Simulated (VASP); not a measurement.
Method: PBE GGA with D4 dispersion, VASP's PBE PAW potentials (set 64) (plane waves; VASP).

VASP input:

### INCAR
```
ALGO = Normal
EDIFF = 1E-7
ENCUT = 520
GGA = PE
ICHARG = 11
ISMEAR = 0
IVDW = 13
LASPH = T
LCHARG = F
LORBIT = 11
LREAL = F
LWAVE = F
NELM = 100
PREC = Accurate
SIGMA = 0.05
SYSTEM = Li
```

File KPOINTS:
```
k-points along high-symmetry lines
15
Line-mode
Reciprocal
  0.000000   0.000000   0.000000 ! GAMMA
  0.500000  -0.500000   0.500000 ! H

  0.500000  -0.500000   0.500000 ! H
  0.000000  -0.000000   0.500000 ! N

  0.000000  -0.000000   0.500000 ! N
  0.000000   0.000000   0.000000 ! GAMMA

  0.000000   0.000000   0.000000 ! GAMMA
  0.250000   0.250000   0.250000 ! P

  0.250000   0.250000   0.250000 ! P
  0.500000  -0.500000   0.500000 ! H

  0.250000   0.250000   0.250000 ! P
  0.000000  -0.000000   0.500000 ! N
```

POSCAR:
```
Li
1
   -1.7084807422     1.7084807422     1.7084807422
    1.7084807422    -1.7084807422     1.7084807422
    1.7084807422     1.7084807422    -1.7084807422
Li
1
Direct
  0.0000000000   0.0000000000   0.0000000000
```

POTCAR, in this order: Li_sv (PBE.64 set). Program: vasp_std. Read from the step before: CHGCAR.

What VASP printed:

File OSZICAR:
```
       N       E                     dE             d eps       ncg     rms          rms(c)
DAV:   1    -0.550272221902E-01   -0.55027E-01   -0.71440E+02   930   0.414E+02
DAV:   2    -0.205221703061E+01   -0.19972E+01   -0.19436E+01  1265   0.558E+01
DAV:   3    -0.217188505065E+01   -0.11967E+00   -0.11966E+00  1180   0.845E+00
DAV:   4    -0.217332454372E+01   -0.14395E-02   -0.14395E-02  1095   0.106E+00
DAV:   5    -0.217335413681E+01   -0.29593E-04   -0.29593E-04  1145   0.123E-01
DAV:   6    -0.217335459914E+01   -0.46233E-06   -0.46225E-06  1155   0.126E-02
DAV:   7    -0.217335460387E+01   -0.47270E-08   -0.47197E-08   910   0.109E-03
   1 F= -.21931197E+01 E0= -.21930306E+01  d E =-.178141E-03
```

OUTCAR:
```
 val. band max:        1.2007603549   @ k =   0.1071  -0.1071   0.5000

 cond. band min:       1.3169522330   @ k =   0.0893   0.0893   0.4107



 k-point     1 :       0.0000    0.0000    0.0000
  band No.  band energies     occupation
      1     -45.8315      2.00000
      2      -2.9110      2.00000
      3      15.4439      0.00000
      4      15.4439      0.00000
      5      15.4440      0.00000

 k-point     2 :       0.0357   -0.0357    0.0357
  band No.  band energies     occupation
      1     -45.8309      2.00000
      2      -2.8624      2.00000
      3      15.1680      0.00000
      4      15.1681      0.00000
      5      15.3210      0.00000

 k-point     3 :       0.0714   -0.0714    0.0714
  band No.  band energies     occupation
      1     -45.8294      2.00000
      2      -2.7163      2.00000
      3      14.4172      0.00000
      4      14.4172      0.00000
      5      15.0136      0.00000

 k-point     4 :       0.1071   -0.1071    0.1071
  band No.  band energies     occupation
      1     -45.8271      2.00000
      2      -2.4724      2.00000
      3      13.3963      0.00000
      4      13.3963      0.00000
      5      14.6354      0.00000

 k-point     5 :       0.1429   -0.1429    0.1429
  band No.  band energies     occupation
      1     -45.8239      2.00000
      2      -2.1287      2.00000
      3      12.2946      0.00000
      4      12.2947      0.00000
      5      14.2705      0.00000

 k-point     6 :       0.1786   -0.1786    0.1786
  band No.  band energies     occupation
      1     -45.8203      2.00000
      2      -1.6839      2.00000
      3      11.2163      0.00000
      4      11.2163      0.00000
      5      13.8346      0.00000

 k-point     7 :       0.2143   -0.2143    0.2143
  band No.  band energies     occupation
      1     -45.8164      2.00000
      2      -1.1355      2.00000
      3      10.2106      0.00000
      4      10.2106      0.00000
...
```

The density is held fixed in this step, so its total energy and stress have no physical meaning. Li is a metal: the printed valence and conduction band edges are only the nearest levels below and above the Fermi level of this run at the sampled k-points, and the space between them is no band gap. That Fermi level and the occupations come from filling the k-points of the path alone, which don't sample the zone evenly; the true Fermi energy must be taken from a run on a regular mesh.

The compound is Li in the bcc structure. It was relaxed first, which changed the volume by -6 %.
